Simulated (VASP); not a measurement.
OSZICAR of a VASP run on Yb (fcc):

### OSZICAR
```
       N       E                     dE             d eps       ncg     rms          rms(c)
DAV:   1     0.507241179041E+01    0.50724E+01   -0.44027E+03   920   0.872E+02
DAV:   2     0.738612052781E+00   -0.43338E+01   -0.42786E+01  1040   0.503E+01
DAV:   3     0.707105191533E+00   -0.31507E-01   -0.31437E-01  1400   0.489E+00
DAV:   4     0.707056668394E+00   -0.48523E-04   -0.48523E-04  1072   0.150E-01
DAV:   5     0.707056547163E+00   -0.12123E-06   -0.12139E-06  1416   0.602E-03    0.801E+00
DAV:   6     0.696942157606E+00   -0.10114E-01   -0.11026E-03  1096   0.268E-01    0.481E+00
DAV:   7     0.691261373928E+00   -0.56808E-02   -0.25104E-03  1104   0.436E-01    0.560E-02
DAV:   8     0.691221328359E+00   -0.40046E-04   -0.57946E-05   984   0.689E-02    0.135E-02
DAV:   9     0.691215584117E+00   -0.57442E-05   -0.80490E-06  1128   0.250E-02    0.330E-03
DAV:  10     0.691216053801E+00    0.46968E-06   -0.21488E-06   952   0.119E-02
   1 F= 0.69121605E+00 E0= 0.69089607E+00  d E =0.691216E+00
```

Problem. Which electronic solver shows in the log?

Solution. It is blocked Davidson (ALGO = Normal, or the opening steps of other solvers). The INCAR had ALGO = Normal.

Problem. Can the final energy be trusted as converged?

Solution. The calculation finished and met its thresholds. It stopped with EDIFF = 1E-6, NELM = 100, NSW = 60 and EDIFFG = -0.01 after 1 ionic step (rev-vdW-DF2, plane waves, VASP's PBE PAW potentials (set 64)). The full 4f shell of divalent Yb is frozen in the core of the potential, so the 4f levels are missing from the bands.

The compound is Yb in the fcc structure. It was relaxed first, which changed the volume by -9 %. The start is the result of an earlier pass.
